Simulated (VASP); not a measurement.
```xyz
4
Lattice="2.1777 -3.7333 0.0000 2.1777 3.7333 0.0000 0.0000 0.0000 4.4767" Properties=species:S:1:pos:R:3 pbc="T T T"
Ga     2.1777    -1.1625     1.8596
Ga     2.1777     1.1625     2.6171
Ga     2.1777    -2.5707     4.0980
Ga     2.1777     2.5707     0.3787
```

Calculation: PBE GGA, VASP's PBE PAW potentials (set 64) (plane waves; VASP). Numerical set-up: 300 eV cut-off, 6×6×5 Γ-centred mesh, first-order Methfessel-Paxton smearing of 0.050 eV, potentials Ga_d.

At this cut-off the stress carries a Pulay error, which pulls relaxed volumes low. Energy and stress use the plane-wave basis of the starting cell.

**Question.** The ions, cell shape and volume are relaxed. Predict the relaxed structure.

**Answer.** 
```xyz
4
Lattice="2.2598 -3.8375 0.0000 2.2598 3.8375 0.0000 0.0000 0.0000 4.6004" Properties=species:S:1:pos:R:3 pbc="T T T"
Ga     2.2598    -1.1959     1.9112
Ga     2.2598     1.1959     2.6892
Ga     2.2598    -2.6416     4.2114
Ga     2.2598     2.6416     0.3890
```
Space group Cmce (64), at a tolerance of 0.03 Å.

**Question.** How do energy and volume change from the first to the last step?

**Answer.** The energy (σ→0) changes by -35.6 meV/atom and the volume by +9.6 %, in 17 ionic steps.

```json
[
 {"step": "1", "E(σ→0) (eV)": "-11.4625", "max force (eV/Å)": "0.062", "pressure (GPa)": "7.06", "volume (Å³)": "72.79"},
 {"step": "2", "E(σ→0) (eV)": "-11.5950", "max force (eV/Å)": "0.013", "pressure (GPa)": "-1.52", "volume (Å³)": "81.57"},
 {"step": "3", "E(σ→0) (eV)": "-11.6041", "max force (eV/Å)": "0.010", "pressure (GPa)": "-0.04", "volume (Å³)": "79.64"},
 {"step": "4", "E(σ→0) (eV)": "-11.6040", "max force (eV/Å)": "0.011", "pressure (GPa)": "0.14", "volume (Å³)": "79.50"},
 {"step": "5", "E(σ→0) (eV)": "-11.6043", "max force (eV/Å)": "0.012", "pressure (GPa)": "0.19", "volume (Å³)": "79.51"},
 {"step": "6", "E(σ→0) (eV)": "-11.6043", "max force (eV/Å)": "0.022", "pressure (GPa)": "0.22", "volume (Å³)": "79.51"},
 {"step": "7", "E(σ→0) (eV)": "-11.6045", "max force (eV/Å)": "0.019", "pressure (GPa)": "-0.01", "volume (Å³)": "79.73"},
 {"step": "8", "E(σ→0) (eV)": "-11.6045", "max force (eV/Å)": "0.019", "pressure (GPa)": "-0.23", "volume (Å³)": "79.83"},
 {"step": "9", "E(σ→0) (eV)": "-11.6045", "max force (eV/Å)": "0.021", "pressure (GPa)": "0.11", "volume (Å³)": "79.76"},
 {"step": "10", "E(σ→0) (eV)": "-11.6045", "max force (eV/Å)": "0.019", "pressure (GPa)": "-0.10", "volume (Å³)": "79.80"},
 {"step": "11", "E(σ→0) (eV)": "-11.6045", "max force (eV/Å)": "0.021", "pressure (GPa)": "0.04", "volume (Å³)": "79.79"},
 {"step": "12", "E(σ→0) (eV)": "-11.6046", "max force (eV/Å)": "0.012", "pressure (GPa)": "-0.07", "volume (Å³)": "79.80"},
 {"step": "13", "E(σ→0) (eV)": "-11.6046", "max force (eV/Å)": "0.003", "pressure (GPa)": "-0.04", "volume (Å³)": "79.82"},
 {"step": "14", "E(σ→0) (eV)": "-11.6046", "max force (eV/Å)": "0.017", "pressure (GPa)": "-0.06", "volume (Å³)": "79.85"},
 {"step": "15", "E(σ→0) (eV)": "-11.6046", "max force (eV/Å)": "0.003", "pressure (GPa)": "-0.02", "volume (Å³)": "79.83"},
 {"step": "16", "E(σ→0) (eV)": "-11.6047", "max force (eV/Å)": "0.003", "pressure (GPa)": "-0.07", "volume (Å³)": "79.82"},
 {"step": "17", "E(σ→0) (eV)": "-11.6048", "max force (eV/Å)": "0.002", "pressure (GPa)": "0.01", "volume (Å³)": "79.79"}
]
```

The structure comes from a computed database's Ga entry, with the cell scaled, so that the start is compressed (7.06 GPa) and most of the volume change undoes this; how it stands against other phases isn't given here. This run relaxes it. Symmetry was kept, so distortions that lower it aren't found. The run is one of a series of settings (EDIFFG = -0.01, IBRION = 2, ISIF = 3, NSW = 50 against the base run), some of them coarse on purpose.
